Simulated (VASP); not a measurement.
# Nb3B2 (I4/mmm) in VASP: single point with PBE

Aim: the single point of Nb3B2 with PBE.

All numbers are computed with VASP 6.6.1; they aren't measurements. Logs are shortened: lines on timing, memory, paths and dates and some standing lists are left out, and cuts for length are marked.

### Step 1. The cell of the first run

It takes space group I4/mmm (No. 139, tetragonal). The conventional cell has a = 4.233 Å, b = 4.233 Å, c = 8.275 Å, α = 90.00°, β = 90.00°, γ = 90.00°. Within 2.9 Å of Nb (site symmetry 4/mmm) lie 4 B at 2.12 Å and 2 Nb at 2.87 Å. Within 3.4 Å of Nb (site symmetry 4mm) lie 4 B at 2.47 Å and 10 Nb at 2.54 to 3.39 Å. B (site symmetry mmm) has 6 Nb at 2.12 to 2.47 Å within 2.8 Å.

The cell was generated, and may not be a known phase.

### Step 2. Single point, PBE, collinear spin

The input, INCAR:

```
SYSTEM = Nb3B2
ALGO     = Normal         ! electronic algorithm
EDIFF    = 1E-6           ! SCF threshold, eV
ENCUT    = 500            ! plane-wave cutoff, eV
GGA      = PE             ! functional
GGA_COMPAT= .False.      
ISIF     = 2              ! what is computed and relaxed
ISMEAR   = 0              ! smearing method
ISPIN    = 2              ! spin polarisation
LASPH    = .True.         ! aspherical terms in the spheres
LCHARG   = .False.        ! write CHGCAR
LMAXMIX  = 4              ! l up to which the mixer works
LORBIT   = 11             ! projections on sites
LREAL    = .False.        ! projectors in reciprocal space
LWAVE    = .False.        ! write WAVECAR
MAGMOM   = 1 1 1 0 0      ! initial moments
NBANDS   = 34             ! bands
NELM     = 200            ! most SCF steps
PREC     = Accurate       ! precision mode
SIGMA    = 0.1            ! smearing width, eV
```

The input, KPOINTS:

```
k-points
0
Gamma
  6 6 6
  0 0 0
```

The input, POSCAR:

```
Nb3B2
1.0
   -2.1164397215      2.1164397215      4.1375855571
    2.1164397215     -2.1164397215      4.1375855571
    2.1164397215      2.1164397215     -4.1375855571
Nb B
3 2
Direct
    0.0000000000      0.0000000000      0.0000000000
    0.3467210524      0.3467210524      0.0000000000
    0.6532789476      0.6532789476      0.0000000000
    0.5000000000      0.0000000000      0.5000000000
    0.0000000000      0.5000000000      0.5000000000
```

Potentials or basis: VASP PAW PBE potentials, release 64 (Nb_sv, B).

On the command line:

```sh
$ cat potpaw_PBE.64/Nb_sv/POTCAR potpaw_PBE.64/B/POTCAR > POTCAR
$ mpirun -np 1 vasp_std > vasp.out
```

OUTCAR:

```text
SYSTEM = Nb3B2
   EDIFF = 1E-6
   ENCUT = 500
   GGA = PE
   ISIF = 2
   ISMEAR = 0
   ISPIN = 2
   LASPH = .True.
   LORBIT = 11
   LREAL = .False.
   NELM = 200
   PREC = Accurate

 ion  position               nearest neighbor table
   1  0.000  0.000  0.000-   4 2.12   5 2.12   5 2.12   4 2.12   2 2.87   3 2.87
   2  0.347  0.347  0.000-   5 2.47   4 2.47   4 2.47   5 2.47   3 2.54   1 2.87
   3  0.653  0.653  0.000-   4 2.47   5 2.47   4 2.47   5 2.47   2 2.54   1 2.87
   4  0.500  0.000  0.500-   1 2.12   1 2.12   2 2.47   3 2.47   2 2.47   3 2.47
   5  0.000  0.500  0.500-   1 2.12   1 2.12   2 2.47   3 2.47   3 2.47   2 2.47

  LATTYP: Found a body centered tetragonal cell.
 ALAT       =     4.2328794430
 C/A-ratio  =     1.9549744389

  Lattice vectors:

 A1 = (  -2.1164397215,   2.1164397215,   4.1375855571)
 A2 = (   2.1164397215,  -2.1164397215,   4.1375855571)
 A3 = (   2.1164397215,   2.1164397215,  -4.1375855571)

Analysis of symmetry for initial positions (statically):
=====================================================================
 Subroutine PRICEL returns:
 Original cell was already a primitive cell.

 Routine SETGRP: Setting up the symmetry group for a
 body centered tetragonal supercell.

 Subroutine GETGRP returns: Found 16 space group operations
 (whereof 16 operations were pure point group operations)
 out of a pool of 16 trial point group operations.

The static configuration has the point symmetry D_4h.

Analysis of symmetry for dynamics (positions and initial velocities):
=====================================================================
 Subroutine PRICEL returns:
 Original cell was already a primitive cell.

 Routine SETGRP: Setting up the symmetry group for a
 body centered tetragonal supercell.

 Subroutine GETGRP returns: Found 16 space group operations
 (whereof 16 operations were pure point group operations)
 out of a pool of 16 trial point group operations.

The dynamic configuration has the point symmetry D_4h.

Analysis of structural, dynamic, and magnetic symmetry:
=====================================================================
 Subroutine PRICEL returns:
 Original cell was already a primitive cell.

 Routine SETGRP: Setting up the symmetry group for a
 body centered tetragonal supercell.

 Subroutine GETGRP returns: Found 16 space group operations
 (whereof 16 operations were pure point group operations)
 out of a pool of 16 trial point group operations.

The overall configuration has the point symmetry D_4h.

 Subroutine INISYM returns: Found 16 space group operations
 (whereof 16 operations are pure point group operations),
 and found     1 'primitive' translations

----------------------------------------------------------------------------------------

                                     Primitive cell

  volume of cell :      74.1342

  direct lattice vectors                    reciprocal lattice vectors
    -2.116439721  2.116439721  4.137585557     0.000000000  0.236245802  0.120843423
     2.116439721 -2.116439721  4.137585557     0.236245802  0.000000000  0.120843423
     2.116439721  2.116439721 -4.137585557     0.236245802  0.236245802  0.000000000

  length of vectors
     5.106686639  5.106686639  5.106686639     0.265358648  0.265358648  0.334102018

  position of ions in fractional coordinates (direct lattice)
     0.000000000  0.000000000  0.000000000
     0.346721052  0.346721052  0.000000000
     0.653278948  0.653278948  0.000000000
     0.500000000  0.000000000  0.500000000
     0.000000000  0.500000000  0.500000000

  ion indices of the primitive-cell ions
   primitive index   ion index
                 1           1
                 2           2
                 3           3
                 4           4
                 5           5

----------------------------------------------------------------------------------------

 KPOINTS: k-points

Automatic generation of k-mesh.
 Grid dimensions read from file:
 generate k-points for:    6    6    6

 Generating k-lattice:

  Cartesian coordinates                     Fractional coordinates (reciprocal lattice)
     0.000000000  0.039374300  0.020140570     0.166666667  0.000000000  0.000000000
     0.039374300  0.000000000  0.020140570     0.000000000  0.166666667  0.000000000
     0.039374300  0.039374300  0.000000000     0.000000000  0.000000000  0.166666667

  Length of vectors
     0.044226441  0.044226441  0.055683670

  Shift w.r.t. Gamma in fractional coordinates (k-lattice)
     0.000000000  0.000000000  0.000000000

 Subroutine IBZKPT returns following result:
 ===========================================

 Found     30 irreducible k-points:

 Following reciprocal coordinates:
            Coordinates               Weight
  0.000000  0.000000  0.000000      1.000000
  0.166667  0.000000 -0.000000      8.000000
  0.333333  0.000000 -0.000000      8.000000
  0.500000  0.000000 -0.000000      4.000000
  0.166667  0.166667 -0.000000      8.000000
  0.333333  0.166667  0.000000     16.000000
[... 16 lines left out ...]
 -0.333333 -0.333333  0.166667      8.000000
 -0.166667 -0.333333  0.166667      8.000000
 [... further k-points ...]
   k-points           NKPTS =     30   k-points in BZ     NKDIM =     30   number of bands    NBANDS=     34
   number of dos      NEDOS =    301   number of ions     NIONS =      5
   total plane-waves  NPLWV =  64000
   dimension x,y,z NGX =    40 NGY =   40 NGZ =   40
   dimension x,y,z NGXF=    80 NGYF=   80 NGZF=   80
   ions per type =               3   2
   NGX,Y,Z   is equivalent  to a cutoff of  13.02, 13.02, 13.02 a.u.
   NGXF,Y,Z  is equivalent  to a cutoff of  26.04, 26.04, 26.04 a.u.
 SYSTEM =  Nb3B2
   PREC   = accura    normal or accurate (medium, high low for compatibility)
   ISTART =      0    job   : 0-new  1-cont  2-samecut
   ICHARG =      2    charge: 1-file 2-atom 10-const
   ISPIN  =      2    spin polarized calculation?
   LNONCOLLINEAR =      F non collinear calculations
   LSORBIT =      F    spin-orbit coupling
   LASPH  =      T    aspherical Exc in radial PAW
   ENCUT  =  500.0 eV  36.75 Ry    6.06 a.u.   9.31  9.31  9.31*2*pi/ulx,y,z
   NELM   =    200;   NELMIN=  2; NELMDL= -5     # of ELM steps
   EDIFF  = 0.1E-05   stopping-criterion for ELM
   LREAL  =      F    real-space projection
   EDIFFG = 0.1E-04   stopping-criterion for IOM
   NSW    =      0    number of steps for IOM
   IBRION =     -1    ionic relax: 0-MD 1-quasi-New 2-CG
   NFREE  =      0    steps in history (QN), initial steepest desc. (CG)
   ISIF   =      2    stress and relaxation
   ISYM   =      2    0-nonsym 1-usesym 2-fastsym
   POTIM  = 0.5000    time-step for ionic-motion
   TEBEG  =    0.0;   TEEND  =   0.0 temperature during run
   PSTRESS=    0.0 pullay stress
   NELECT =      45.0000    total number of electrons
   NUPDOWN=      -1.0000    fix difference up-down
   EMIN   =  10.00;   EMAX   =-10.00  energy-range for DOS
   EFERMI =   0.00;   METHOD = LEGACY
   ISMEAR =     0;   SIGMA  =   0.10  broadening in eV -4-tet -1-fermi 0-gaus
   EFERMI_NEDOS =   21; number of points for ismear=-14 and -15
   IALGO  =     38    algorithm
   IMIX   =      4    mixing-type and parameters
     AMIX     =   0.40;   BMIX     =  1.00
     AMIX_MAG =   1.60;   BMIX_MAG =  1.00
  volume/ion in A,a.u.               =      14.83       100.06
  Fermi-wavevector in a.u.,A,eV,Ry     =   1.386137  2.619419 26.141895  1.921375
  Thomas-Fermi vector in A             =   2.510481
   LORBIT       =     11    0 simple, 1 ext, 2 COOP (PROOUT), +10 PAW based schemes
   GGA     = PE    functional components
   LHFCALC =     F    Hartree Fock is set to
   AEXX    =    0.0000 exact exchange contribution
   IVDW    =     0    specifies the selected vdW correction
   LEPSILON=     F    determine dielectric tensor
   LRPA    =     F    only Hartree local field effects (RPA)
 spin polarized calculation
 Gauss-broadening in eV      SIGMA  =   0.10
  energy-cutoff  :      500.00
  volume of cell :       74.13
 maximum number of plane-waves:      1903
 NGX is ok and might be reduce to    40
   NGX = 19   NGY = 19   NGZ = 19

 number of electron      45.0000000 magnetization       0.0011563

 number of electron      45.0000000 magnetization      -0.0000061

 Free energy of the ion-electron system (eV)
  ---------------------------------------------------
  ext. energy  EPLUGINS =         0.00000000
  ---------------------------------------------------
  free energy    TOTEN  =       -43.10279874 eV

  energy without entropy =      -43.09348254  energy(sigma->0) =      -43.09814064

 E-fermi :   9.0626     XC(G=0): -11.8858

 val. band max:        9.0191951151   @ k =   0.1667   0.1667   0.1667
 cond. band min:       9.0905346643   @ k =   0.3333   0.1667   0.1667
 fundamental gap:      0.0713395493
 Fermi energy:         9.0626461302

 spin component 1

 k-point     1 :       0.0000    0.0000    0.0000
  band No.  band energies     occupation
      1     -45.8569      1.00000
      2     -45.6428      1.00000
      3     -44.8280      1.00000
      4     -22.5160      1.00000
      5     -21.8131      1.00000
      6     -21.8131      1.00000
[... 26 lines left out ...]
     33      14.8983      0.00000
     34      16.0033      0.00000

 k-point     2 :       0.1667    0.0000   -0.0000
  band No.  band energies     occupation
      1     -45.8529      1.00000
      2     -45.6459      1.00000
      3     -44.8290      1.00000
      4     -22.5269      1.00000
      5     -21.8336      1.00000
      6     -21.8279      1.00000
[... 26 lines left out ...]
     33      14.9566      0.00000
     34      15.6532      0.00000
[... 775 lines left out ...]
     33      14.5467      0.00000
     34      15.1357      0.00000

 k-point    24 :      -0.1667   -0.3333    0.1667
  band No.  band energies     occupation
      1     -45.8419      1.00000
      2     -45.6558      1.00000
      3     -44.8307      1.00000
      4     -22.5464      1.00000
      5     -21.8932      1.00000
      6     -21.8868      1.00000
[... 26 lines left out ...]
     33      14.9655      0.00000
     34      15.5974      0.00000

 [... further k-points ...]

 spin component 2

 k-point     1 :       0.0000    0.0000    0.0000
  band No.  band energies     occupation
      1     -45.8569      1.00000
      2     -45.6428      1.00000
      3     -44.8280      1.00000
      4     -22.5160      1.00000
      5     -21.8131      1.00000
      6     -21.8131      1.00000
[... 26 lines left out ...]
     33      14.8983      0.00000
     34      16.0513      0.00000

 k-point     2 :       0.1667    0.0000   -0.0000
  band No.  band energies     occupation
      1     -45.8529      1.00000
      2     -45.6459      1.00000
      3     -44.8290      1.00000
      4     -22.5269      1.00000
      5     -21.8336      1.00000
      6     -21.8279      1.00000
[... 26 lines left out ...]
     33      14.9566      0.00000
     34      15.6533      0.00000
[... 775 lines left out ...]
     33      14.5467      0.00000
     34      15.1357      0.00000

 k-point    24 :      -0.1667   -0.3333    0.1667
  band No.  band energies     occupation
      1     -45.8419      1.00000
      2     -45.6558      1.00000
      3     -44.8307      1.00000
      4     -22.5463      1.00000
      5     -21.8932      1.00000
      6     -21.8868      1.00000
[... 26 lines left out ...]
     33      14.9655      0.00000
     34      15.5995      0.00000

 [... further k-points ...]

------------------------ aborting loop because EDIFF is reached ----------------------------------------

  FORCE on cell =-STRESS in cart. coord.  units (eV):
  Direction    XX          YY          ZZ          XY          YZ          ZX
  --------------------------------------------------------------------------------------
  -------------------------------------------------------------------------------------
  Total       -0.1391726     -0.1391726     -0.1150516      0.0000000     -0.0000000      0.0000000
  in kB       -3.0077753     -3.0077753     -2.4864778      0.0000000     -0.0000000      0.0000000
  external PRESSURE =      -2.8340095 kB  Pullay stress =       0.0000000 kB

 VOLUME and BASIS-vectors are now :
 -----------------------------------------------------------------------------
  energy-cutoff  :      500.00
  volume of cell :       74.13
      direct lattice vectors                 reciprocal lattice vectors
    -2.116439721  2.116439721  4.137585557     0.000000000  0.236245802  0.120843423
     2.116439721 -2.116439721  4.137585557     0.236245802  0.000000000  0.120843423
     2.116439721  2.116439721 -4.137585557     0.236245802  0.236245802  0.000000000

 POSITION                                       TOTAL-FORCE (eV/Angst)
 -----------------------------------------------------------------------------------
      0.00000      0.00000      0.00000         0.000000      0.000000      0.000000
      0.00000      0.00000      2.86918        -0.000000     -0.000000      0.004371
      0.00000      0.00000      5.40600        -0.000000     -0.000000     -0.004371
      0.00000      2.11644      0.00000         0.000000      0.000000      0.000000
      2.11644      0.00000      0.00000         0.000000      0.000000      0.000000
 -----------------------------------------------------------------------------------
    total drift:                               -0.000000     -0.000000      0.000000

  FREE ENERGIE OF THE ION-ELECTRON SYSTEM (eV)
  ---------------------------------------------------
  free  energy   TOTEN  =       -43.1027987409 eV

  energy  without entropy=      -43.0934825423  energy(sigma->0) =      -43.09814064

 total charge

# of ion       s       p       d       tot
------------------------------------------
    1        2.219   6.065   2.665  10.949
    2        2.178   6.004   2.404  10.586
    3        2.178   6.004   2.404  10.586
    4        0.750   1.100   0.000   1.851
    5        0.750   1.100   0.000   1.851
--------------------------------------------------
tot          8.076  20.275   7.473  35.823

 magnetization (x)

# of ion       s       p       d       tot
------------------------------------------
    1       -0.000   0.000   0.000   0.000
    2       -0.000  -0.000   0.000   0.000
    3       -0.000  -0.000   0.000   0.000
    4        0.000   0.000   0.000   0.000
    5        0.000   0.000   0.000   0.000
--------------------------------------------------
tot         -0.000   0.000   0.000   0.000
```

Run time: 5.8 min. Hardware: 1 thread of Oxide Virtual Turin-like, shared host; peak memory 0.3 GiB.

Results:

```yaml
Free_energy: -43.1028 eV
Pressure: -0.3 GPa
Largest_force: 0.004 eV/Å
Net_moment: 0.00 μB per cell
Valence_electrons_inside_the_program's_atomic_spheres: Nb 10.95, 10.59 (each value once); B 1.85
```

Forces on the atoms (eV/Å):
```
Nb   0.000  0.000  0.000
Nb   0.000  0.000  0.004
Nb   0.000  0.000 -0.004
B    0.000  0.000  0.000
B    0.000  0.000  0.000
```

Levels at points of the mesh, in eV from the Fermi level:
Spin up:
```
           k point  band 19  band 20  band 21  band 22  band 23  band 24  band 25  band 26
(0.00, 0.00, 0.00)    -1.87    -1.63    -0.54    -0.31    -0.31     2.41     2.47     2.64
(0.50, 0.00, 0.00)    -1.34    -1.17    -0.96    -0.91    -0.25     1.15     1.52     1.87
(0.50, 0.50, 0.00)    -2.09    -1.73    -1.24    -0.65    -0.63     0.97     1.47     1.70
(0.50, 0.50, 0.50)    -0.95    -0.70     0.03     0.03     0.30     1.02     1.02     1.17
```
Spin down:
| k point | band 19 | band 20 | band 21 | band 22 | band 23 | band 24 | band 25 | band 26 |
| --- | --- | --- | --- | --- | --- | --- | --- | --- |
| (0.00, 0.00, 0.00) | -1.87 | -1.63 | -0.54 | -0.31 | -0.31 | 2.41 | 2.47 | 2.64 |
| (0.50, 0.00, 0.00) | -1.34 | -1.17 | -0.96 | -0.91 | -0.25 | 1.15 | 1.52 | 1.87 |
| (0.50, 0.50, 0.00) | -2.09 | -1.73 | -1.24 | -0.65 | -0.63 | 0.97 | 1.47 | 1.70 |
| (0.50, 0.50, 0.50) | -0.95 | -0.70 | 0.03 | 0.03 | 0.30 | 1.02 | 1.02 | 1.17 |
